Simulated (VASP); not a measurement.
# CoC4N6: structure and properties in VASP

What structure does CoC4N6 take at this level, and what are its properties? The steps: full relaxation (LDA + U), second relaxation, single point with fields (LDA + U), bands along the symmetry lines (LDA + U), density of states (LDA + U), volume scan with LDA + U, fit for LDA + U, independent-particle dielectric function (LDA + U) and total energy, forces and stress (LDA + U), changed input. The start is a cell from a database of measured crystal structures.

Method: LDA, DFT+U (Co d 3 eV), spin-polarised from a ferromagnetic start; plane waves and PAW (Co, C, N), in VASP 6.6.1.

### 1. Starting point

Before any relaxation, the start is as follows. Symmetry: Pnnm, No. 58, orthorhombic system. The conventional cell has a = 5.975 Å, b = 7.043 Å, c = 7.404 Å, α = 90.00°, β = 90.00°, γ = 90.00°. Nearest to Co lie 6 N at 2.09 to 2.15 Å. Nearest to C lie 2 N at 1.16 to 1.32 Å. Nearest to N lie 1 C at 1.16 Å and 1 Co at 2.09 Å. Nearest to N lie 2 C at 1.32 Å and 1 Co at 2.15 Å. Farther neighbours and most contacts between anions are not listed.

### 2. Full relaxation (LDA + U)

The start need not lie at this functional's minimum. ISIF = 3 frees volume, shape and positions, and EDIFFG sets the threshold on forces and stress at which the search stops. LDA, the lowest rung, knows the local density alone. A Hubbard U penalises fractional filling of the localised shell, which semilocal functionals favour.

Contents of INCAR:

```
SYSTEM = CoC4N6
PREC = Accurate
ENCUT = 520
EDIFF = 1E-06
NELM = 100
ISMEAR = 0
SIGMA = 0.05
LREAL = Auto
ALGO = Fast
GGA = CA
NBANDS = 91
ISPIN = 2
MAGMOM = 2 2 0 0 0 0 0 0 0 0 0 0 0 0 0 0 0 0 0 0 0 0
LDAU = .TRUE.
LDAUTYPE = 2
LDAUL = 2 -1 -1
LDAUU = 3 0 0
LDAUJ = 0 0 0
LDAUPRINT = 1
LASPH = .TRUE.
LMAXMIX = 4
LORBIT = 11
LWAVE = .FALSE.
LCHARG = .FALSE.
KPAR = 4
NCORE = 2
IBRION = 2
NSW = 60
ISIF = 3
EDIFFG = -0.01
```

Contents of POSCAR:

```
CoC4N6
1.0
    5.9748000000      0.0000000000      0.0000000000
    0.0000000000      7.0433000000      0.0000000000
    0.0000000000      0.0000000000      7.4039000000
Co C N
2 8 12
Direct
    0.0000000000      0.0000000000      0.0000000000
    0.5000000000      0.5000000000      0.5000000000
    0.2644000000      0.8481000000      0.6526000000
    0.7356000000      0.1519000000      0.6526000000
    0.2356000000      0.3481000000      0.8474000000
    0.7644000000      0.6519000000      0.8474000000
    0.7356000000      0.1519000000      0.3474000000
    0.2644000000      0.8481000000      0.3474000000
    0.7644000000      0.6519000000      0.1526000000
    0.2356000000      0.3481000000      0.1526000000
    0.2089000000      0.9047000000      0.7921000000
    0.7911000000      0.0953000000      0.7921000000
    0.2911000000      0.4047000000      0.7079000000
    0.7089000000      0.5953000000      0.7079000000
    0.7911000000      0.0953000000      0.2079000000
    0.2089000000      0.9047000000      0.2079000000
    0.7089000000      0.5953000000      0.2921000000
    0.2911000000      0.4047000000      0.2921000000
    0.1620000000      0.2725000000      0.0000000000
    0.8380000000      0.7275000000      0.0000000000
    0.3380000000      0.7725000000      0.5000000000
    0.6620000000      0.2275000000      0.5000000000
```

Contents of KPOINTS:

```
Automatic mesh
0
Gamma
4 3 3
0 0 0
```

The projector-augmented-wave data sets are Co, C and N (LDA family, release 64).

The run is started by

```bash
mpirun -np 8 vasp_std
```

What it wrote:

```text
[banner, memory and clock lines left out]
running    8 mpi-ranks, on    1 nodes
[...]
LDA part: xc-table for (Slater(with rela. corr.)+CA(PZ))
 , standard interpolation
 POSCAR, INCAR and KPOINTS ok, starting setup
[...]
entering main loop
       N       E                     dE             d eps       ncg     rms          rms(c)
DAV:   1     0.851295433640E+03    0.85130E+03   -0.48593E+04  4368   0.113E+03
DAV:   2    -0.901977545441E+02   -0.94149E+03   -0.85915E+03  4816   0.292E+02
DAV:   3    -0.209217600429E+03   -0.11902E+03   -0.11418E+03  5270   0.118E+02
DAV:   4    -0.213801571153E+03   -0.45840E+01   -0.44953E+01  5408   0.249E+01
[...]
RMM:  25    -0.192753544448E+03   -0.80184E-05   -0.24828E-05  4255   0.169E-02    0.995E-03
RMM:  26    -0.192753547058E+03   -0.26104E-05   -0.83467E-06  3795   0.102E-02    0.734E-03
RMM:  27    -0.192753547889E+03   -0.83085E-06   -0.44757E-06  3471   0.641E-03
   1 F= -.19275355E+03 E0= -.19275355E+03  d E =-.192754E+03  mag=     6.0002
[... from here on, the cycles between the ionic steps are left out ...]
   2 F= -.18225608E+03 E0= -.18225608E+03  d E =0.104975E+02  mag=     6.0000
   6 F= -.19321819E+03 E0= -.19321819E+03  d E =-.165905E+00  mag=     6.0000
  11 F= -.19323838E+03 E0= -.19323838E+03  d E =-.460587E-02  mag=     6.0000
  16 F= -.19325502E+03 E0= -.19325502E+03  d E =-.682058E-02  mag=     6.0000
  21 F= -.19326399E+03 E0= -.19326399E+03  d E =-.593709E-02  mag=     6.0000
  26 F= -.19327496E+03 E0= -.19327496E+03  d E =-.357922E-02  mag=     6.0000
  31 F= -.19327853E+03 E0= -.19327853E+03  d E =-.239838E-02  mag=     6.0000
  36 F= -.19328127E+03 E0= -.19328127E+03  d E =-.972270E-03  mag=     6.0000
  41 F= -.19328304E+03 E0= -.19328304E+03  d E =-.322077E-03  mag=     6.0000
  46 F= -.19328425E+03 E0= -.19328425E+03  d E =-.474828E-03  mag=     6.0000
  51 F= -.19328522E+03 E0= -.19328522E+03  d E =-.185120E-03  mag=     6.0000
  56 F= -.19328536E+03 E0= -.19328536E+03  d E =-.132823E-03  mag=     6.0000
  59 F= -.19328543E+03 E0= -.19328543E+03  d E =-.613355E-04  mag=     6.0000
  60 F= -.19328544E+03 E0= -.19328544E+03  d E =-.720732E-04  mag=     6.0000
[...]
```

It took 35 min on 8 MPI ranks of Intel Xeon 6975P-C (Granite Rapids), shared host; peak memory 3 GiB.

Lines that name or quote the potential files are left out of all logs, and their timing lines are given in words.

From OUTCAR (step 2):

```text
atom =   1  type =  1  l = 2

 onsite density matrix

spin component  1

  0.9826  0.0000 -0.0236  0.0000 -0.0191
  0.0000  0.9635  0.0000 -0.0368  0.0000
 -0.0236  0.0000  0.9542  0.0000  0.0111
  0.0000 -0.0368  0.0000  1.0209  0.0000
 -0.0191  0.0000  0.0111  0.0000  0.9730

spin component  2

  0.5535  0.0000  0.3653  0.0000 -0.0501
  0.0000  0.7131  0.0000  0.3238  0.0000
  0.3653  0.0000  0.5354  0.0000  0.0244
  0.0000  0.3238  0.0000  0.4236  0.0000
 -0.0501  0.0000  0.0244  0.0000  0.0922

 occupancies and eigenvectors

  o =  0.0671  v =  0.0000  0.0000  0.0000  0.0000  0.0000  0.3110  0.0000 -0.2898 -0.0000  0.9051      0.0000  0.0000  0.0000  0.0000  0.0000  0.0000  0.0000  0.0000  0.0000  0.0000
  o =  0.2036  v =  0.0000  0.0000  0.0000  0.0000  0.0000  0.6241  0.0000 -0.6560 -0.0000 -0.4245      0.0000  0.0000  0.0000  0.0000  0.0000  0.0000  0.0000  0.0000  0.0000  0.0000
  o =  0.2137  v =  0.0000  0.0000  0.0000  0.0000  0.0000 -0.0000  0.5440  0.0000 -0.8391  0.0000      0.0000  0.0000  0.0000  0.0000  0.0000  0.0000  0.0000  0.0000  0.0000  0.0000
  o =  0.9103  v =  0.0000  0.0000  0.0000  0.0000  0.0000  0.7168 -0.0000  0.6969 -0.0000 -0.0231      0.0000  0.0000  0.0000  0.0000  0.0000  0.0000  0.0000  0.0000  0.0000  0.0000
  o =  0.9230  v =  0.0000  0.0000  0.0000  0.0000  0.0000 -0.0000 -0.8391 -0.0000 -0.5440  0.0000      0.0000  0.0000  0.0000  0.0000  0.0000  0.0000  0.0000  0.0000  0.0000  0.0000
  o =  0.9408  v =  0.4891  0.0000  0.8722  0.0000 -0.0091  0.0000  0.0000  0.0000  0.0000  0.0000      0.0000  0.0000  0.0000  0.0000  0.0000  0.0000  0.0000  0.0000  0.0000  0.0000
  o =  0.9456  v =  0.0000  0.8988 -0.0000  0.4384  0.0000  0.0000  0.0000  0.0000  0.0000  0.0000      0.0000  0.0000  0.0000  0.0000  0.0000  0.0000  0.0000  0.0000  0.0000  0.0000
  o =  0.9596  v =  0.4568 -0.0000 -0.2472 -0.0000  0.8545  0.0000  0.0000  0.0000  0.0000  0.0000      0.0000  0.0000  0.0000  0.0000  0.0000  0.0000  0.0000  0.0000  0.0000  0.0000
  o =  1.0093  v = -0.7430 -0.0000  0.4221 -0.0000  0.5194  0.0000  0.0000  0.0000  0.0000  0.0000      0.0000  0.0000  0.0000  0.0000  0.0000  0.0000  0.0000  0.0000  0.0000  0.0000
  o =  1.0389  v =  0.0000  0.4384 -0.0000 -0.8988 -0.0000  0.0000  0.0000  0.0000  0.0000  0.0000      0.0000  0.0000  0.0000  0.0000  0.0000  0.0000  0.0000  0.0000  0.0000  0.0000

atom =   2  type =  1  l = 2

 onsite density matrix

spin component  1

  0.9826  0.0000  0.0236  0.0000  0.0191
  0.0000  0.9635  0.0000  0.0368  0.0000
  0.0236  0.0000  0.9542  0.0000  0.0111
  0.0000  0.0368  0.0000  1.0209  0.0000
  0.0191  0.0000  0.0111  0.0000  0.9730

spin component  2

  0.5535  0.0000 -0.3653  0.0000  0.0501
  0.0000  0.7131  0.0000 -0.3238  0.0000
 -0.3653  0.0000  0.5354  0.0000  0.0244
  0.0000 -0.3238  0.0000  0.4236  0.0000
  0.0501  0.0000  0.0244  0.0000  0.0922

[...]
59       4.6415      0.00000
     60       4.7372      0.00000
     61       5.1425      0.00000
     62       5.2405      0.00000
     63       5.3555      0.00000
    ...

 k-point     2 :       0.2500    0.0000    0.0000
  band No.  band energies     occupation
    ...
     54      -0.1987      1.00000
     55       0.1569      1.00000
     56       0.1886      1.00000
     57       0.2845      1.00000
     58       0.3252      1.00000
     59       4.9031      0.00000
     60       4.9319      0.00000
     61       5.0129      0.00000
     62       5.0882      0.00000
     63       5.3490      0.00000
    ...

  Total        0.1212570      0.0273323     -0.2649946      0.0000000      0.0000000      0.0000000
  in kB        0.6881446      0.1551132     -1.5038693      0.0000000      0.0000000      0.0000000
  external PRESSURE =      -0.2202038 kB  Pullay stress =       0.0000000 kB

 POSITION                                       TOTAL-FORCE (eV/Angst)
 -----------------------------------------------------------------------------------
      0.00000      0.00000      0.00000        -0.000000     -0.000000     -0.000000
      2.83915      3.37170      3.68646        -0.000000     -0.000000     -0.000000
      1.48358      5.72856      4.82665         0.002445     -0.003069      0.010746
      4.19472      1.01484      4.82665        -0.002445      0.003069      0.010746
      1.35557      2.35686      6.23272        -0.002445     -0.003069     -0.010746
      4.32274      4.38655      6.23272         0.002445      0.003069     -0.010746
      4.19472      1.01484      2.54626        -0.002445      0.003069     -0.010746
      1.48358      5.72856      2.54626         0.002445     -0.003069     -0.010746
      4.32274      4.38655      1.14019         0.002445      0.003069      0.010746
      1.35557      2.35686      1.14019        -0.002445     -0.003069      0.010746
      1.18069      6.09148      5.89338         0.011169     -0.000646     -0.003885
      4.49761      0.65193      5.89338        -0.011169      0.000646     -0.003885
      1.65846      2.71978      5.16599        -0.011169     -0.000646      0.003885
      4.01985      4.02363      5.16599         0.011169      0.000646      0.003885
[...]
-----------------------------------------------------------------------------------
    total drift:                                0.000000      0.000000     -0.000000

  FREE ENERGIE OF THE ION-ELECTRON SYSTEM (eV)
  ---------------------------------------------------
  free  energy   TOTEN  =      -193.2854418850 eV

  energy  without entropy=     -193.2854418850  energy(sigma->0) =     -193.28544188

 magnetization (x)
# of ion       s       p       d       tot
------------------------------------------
    1        0.007   0.010   2.575   2.592
    2        0.007   0.010   2.575   2.592
    3        0.003   0.001   0.000   0.005
    4        0.003   0.001   0.000   0.005
    5        0.003   0.001   0.000   0.005
    6        0.003   0.001   0.000   0.005
    7        0.003   0.001   0.000   0.005
    8        0.003   0.001   0.000   0.005
    9        0.003   0.001   0.000   0.005
   10        0.003   0.001   0.000   0.005
   11        0.015   0.038   0.000   0.053
   12        0.015   0.038   0.000   0.053
   13        0.015   0.038   0.000   0.053
[...]
--------------------------------------------------
tot          0.202   0.459   5.150   5.811

[... 24 further parts left out ...]
[key lines of the parts left out:]
E-fermi :   0.7750
```

CONTCAR:

```
CoC4N6
   1.00000000000000
     5.6783051360111445   -0.0000000000000000    0.0000000000000000
    -0.0000000000000000    6.7434065888189414    0.0000000000000000
     0.0000000000000000    0.0000000000000000    7.3729182621225124
  Co              C               N
     2     8    12
Direct
     0.0000000000000000    0.0000000000000000    0.0000000000000000
     0.5000000000000000    0.5000000000000000    0.5000000000000000
     0.2612721198073275    0.8495060603104317    0.6546462538604254
     0.7387278801926725    0.1504939396895682    0.6546462538604254
     0.2387278801926725    0.3495060603104316    0.8453537461395746
     0.7612721198073275    0.6504939396895683    0.8453537461395746
     0.7387278801926725    0.1504939396895682    0.3453537461395744
     0.2612721198073275    0.8495060603104317    0.3453537461395745
     0.7612721198073275    0.6504939396895683    0.1546462538604254
     0.2387278801926726    0.3495060603104316    0.1546462538604254
     0.2079307727119526    0.9033236181092122    0.7993285404809662
     0.7920692272880474    0.0966763818907878    0.7993285404809662
     0.2920692272880475    0.4033236181092123    0.7006714595190338
     0.7079307727119526    0.5966763818907878    0.7006714595190338
     0.7920692272880474    0.0966763818907878    0.2006714595190344
     0.2079307727119526    0.9033236181092122    0.2006714595190344
     0.7079307727119526    0.5966763818907878    0.2993285404809654
     0.2920692272880475    0.4033236181092123    0.2993285404809654
     0.1706505153786529    0.2780272646287566    0.0000000000000000
     0.8293494846213469    0.7219727353712433    0.0000000000000000
     0.3293494846213472    0.7780272646287567    0.5000000000000000
     0.6706505153786531    0.2219727353712432    0.5000000000000000
```

The relaxation used up its NSW steps before forces and stress met EDIFFG.

### 3. Second relaxation

A relaxation keeps the plane waves of the cell it began with, so it is repeated from the new cell, on a basis made for it.

INCAR is that of step 2.

Contents of POSCAR:

```
CoC4N6
1.0
    5.6783051360      0.0000000000      0.0000000000
    0.0000000000      6.7434065888      0.0000000000
    0.0000000000      0.0000000000      7.3729182621
Co C N
2 8 12
Direct
    0.0000000000      0.0000000000      0.0000000000
    0.5000000000      0.5000000000      0.5000000000
    0.2612721198      0.8495060603      0.6546462539
    0.7387278802      0.1504939397      0.6546462539
    0.2387278802      0.3495060603      0.8453537461
    0.7612721198      0.6504939397      0.8453537461
    0.7387278802      0.1504939397      0.3453537461
    0.2612721198      0.8495060603      0.3453537461
    0.7612721198      0.6504939397      0.1546462539
    0.2387278802      0.3495060603      0.1546462539
    0.2079307727      0.9033236181      0.7993285405
    0.7920692273      0.0966763819      0.7993285405
    0.2920692273      0.4033236181      0.7006714595
    0.7079307727      0.5966763819      0.7006714595
    0.7920692273      0.0966763819      0.2006714595
    0.2079307727      0.9033236181      0.2006714595
    0.7079307727      0.5966763819      0.2993285405
    0.2920692273      0.4033236181      0.2993285405
    0.1706505154      0.2780272646      0.0000000000
    0.8293494846      0.7219727354      0.0000000000
    0.3293494846      0.7780272646      0.5000000000
    0.6706505154      0.2219727354      0.5000000000
```

KPOINTS is that of step 2.

The run is started by

```bash
mpirun -np 8 vasp_std
```

What it wrote:

```text
[... set-up lines as in an earlier step ...]
 entering main loop
       N       E                     dE             d eps       ncg     rms          rms(c)
DAV:   1     0.886455120811E+03    0.88646E+03   -0.48751E+04  4368   0.115E+03
DAV:   2    -0.871177268644E+02   -0.97357E+03   -0.88258E+03  4835   0.304E+02
DAV:   3    -0.209829001919E+03   -0.12271E+03   -0.11698E+03  5147   0.122E+02
DAV:   4    -0.214656889914E+03   -0.48279E+01   -0.47415E+01  5336   0.258E+01
DAV:   5    -0.214830094043E+03   -0.17320E+00   -0.17283E+00  6400   0.472E+00    0.419E+01
RMM:   6    -0.218115552743E+03   -0.32855E+01   -0.15493E+02  4598   0.512E+01    0.989E+01
RMM:   7    -0.195581468254E+03    0.22534E+02   -0.32106E+01  4416   0.232E+01    0.254E+01
RMM:   8    -0.192559409318E+03    0.30221E+01   -0.81067E+00  4398   0.104E+01    0.190E+01
RMM:   9    -0.193052276132E+03   -0.49287E+00   -0.20492E+00  4639   0.417E+00    0.944E+00
RMM:  10    -0.193189266066E+03   -0.13699E+00   -0.51146E-01  4568   0.245E+00    0.506E+00
RMM:  11    -0.193232518792E+03   -0.43253E-01   -0.96327E-02  4571   0.120E+00    0.299E+00
RMM:  12    -0.193245596160E+03   -0.13077E-01   -0.24027E-02  4480   0.548E-01    0.208E+00
RMM:  13    -0.193252754120E+03   -0.71580E-02   -0.13376E-02  4381   0.447E-01    0.117E+00
RMM:  14    -0.193255950348E+03   -0.31962E-02   -0.48328E-03  4620   0.256E-01    0.571E-01
RMM:  15    -0.193257196063E+03   -0.12457E-02   -0.18101E-03  4464   0.140E-01    0.346E-01
RMM:  16    -0.193257920655E+03   -0.72459E-03   -0.63149E-04  4539   0.921E-02    0.169E-01
RMM:  17    -0.193258330622E+03   -0.40997E-03   -0.29353E-04  4487   0.535E-02    0.105E-01
RMM:  18    -0.193259137848E+03   -0.80723E-03   -0.39386E-04  4491   0.748E-02    0.792E-02
RMM:  19    -0.193259861184E+03   -0.72334E-03   -0.46650E-04  4469   0.805E-02    0.785E-02
RMM:  20    -0.193260628914E+03   -0.76773E-03   -0.85505E-04  4732   0.108E-01    0.782E-02
RMM:  21    -0.193261075983E+03   -0.44707E-03   -0.12359E-03  4928   0.134E-01    0.785E-02
RMM:  22    -0.193261119334E+03   -0.43350E-04   -0.41259E-05  4576   0.265E-02    0.532E-02
RMM:  23    -0.193261141672E+03   -0.22338E-04   -0.38747E-05  4266   0.253E-02    0.293E-02
RMM:  24    -0.193261152131E+03   -0.10459E-04   -0.28463E-05  4037   0.197E-02    0.500E-03
RMM:  25    -0.193261153908E+03   -0.17771E-05   -0.11780E-05  3915   0.112E-02    0.324E-03
RMM:  26    -0.193261154381E+03   -0.47326E-06   -0.24458E-06  3405   0.493E-03
   1 F= -.19326115E+03 E0= -.19326115E+03  d E =-.193261E+03  mag=     6.0001
 curvature:   0.00 expect dE= 0.000E+00 dE for cont linesearch  0.000E+00
 trial: gam= 0.00000 g(F)=  0.119E-03 g(S)=  0.834E-04 ort = 0.000E+00 (trialstep = 0.100E+01)
 search vector abs. value=  0.203E-03
 bond charge predicted
       N       E                     dE             d eps       ncg     rms          rms(c)
DAV:   1    -0.193261373139E+03   -0.21923E-03   -0.24446E-02  4650   0.534E-01    0.615E-02
RMM:   2    -0.193261329931E+03    0.43208E-04   -0.36567E-04  4381   0.786E-02    0.362E-02
RMM:   3    -0.193261313683E+03    0.16248E-04   -0.12242E-04  4371   0.391E-02    0.261E-02
RMM:   4    -0.193261315009E+03   -0.13258E-05   -0.22817E-05  4707   0.190E-02    0.105E-02
RMM:   5    -0.193261314649E+03    0.35999E-06   -0.32869E-06  3571   0.751E-03
   2 F= -.19326131E+03 E0= -.19326131E+03  d E =-.160267E-03  mag=     6.0000
[... from here on, the cycles between the ionic steps are left out ...]
   3 F= -.19326141E+03 E0= -.19326141E+03  d E =-.253386E-03  mag=     6.0000
   4 F= -.19326146E+03 E0= -.19326146E+03  d E =-.486671E-04  mag=     6.0000
   5 F= -.19326157E+03 E0= -.19326157E+03  d E =-.161091E-03  mag=     6.0000
   6 F= -.19326164E+03 E0= -.19326164E+03  d E =-.236070E-03  mag=     6.0000
   7 F= -.19326169E+03 E0= -.19326169E+03  d E =-.443797E-04  mag=     6.0000
   8 F= -.19326169E+03 E0= -.19326169E+03  d E =-.465302E-04  mag=     6.0000
   9 F= -.19326171E+03 E0= -.19326171E+03  d E =-.178744E-04  mag=     6.0000
  10 F= -.19326174E+03 E0= -.19326174E+03  d E =-.539374E-04  mag=     6.0000
  11 F= -.19326174E+03 E0= -.19326174E+03  d E =-.535534E-04  mag=     6.0000
  12 F= -.19326176E+03 E0= -.19326176E+03  d E =-.651101E-04  mag=     6.0000
 curvature:  -0.35 expect dE=-0.850E-04 dE for cont linesearch -0.637E-07
 trial: gam= 1.14586 g(F)=  0.141E-03 g(S)=  0.102E-03 ort =-0.774E-05 (trialstep = 0.920E-01)
 search vector abs. value=  0.657E-03
 bond charge predicted
       N       E                     dE             d eps       ncg     rms          rms(c)
DAV:   1    -0.193261772612E+03   -0.16603E-04   -0.57282E-04  4512   0.873E-02    0.116E-02
RMM:   2    -0.193261771729E+03    0.88278E-06   -0.95995E-06  4345   0.139E-02
  13 F= -.19326177E+03 E0= -.19326177E+03  d E =-.162515E-04  mag=     6.0000
 trial-energy change:   -0.000016  1 .order   -0.000016   -0.000022   -0.000010
 step:   0.1716(harm=  0.1716)  dis= 0.00023  next Energy=  -193.261776 (dE=-0.201E-04)
 reached required accuracy - stopping structural energy minimisation
```

Run time: 4.8 min. Hardware: 8 MPI ranks; peak memory 2.9 GiB; 32 min of CPU time.

(Continued in part 2 of 10.)

[Lines on the potential files, build, host, timing and source positions are cut from VASP's logs without a mark.]

[Logs are printed without paths, hosts, clocks, repeated set-up lines and the standing remarks that a program may print on its own settings, such as how far it seeks lower states.]

[Hosts, paths, dates, database ids (printed as entryN), source tags and the programs' standing remarks are cut or masked in the printed files.]

[A measured line is paired with the nearest computed mode of its activity, which favours agreement.]

[In band tables of VASP the shares of atoms and orbitals are scaled to a sum of 1 inside the atoms' spheres.]
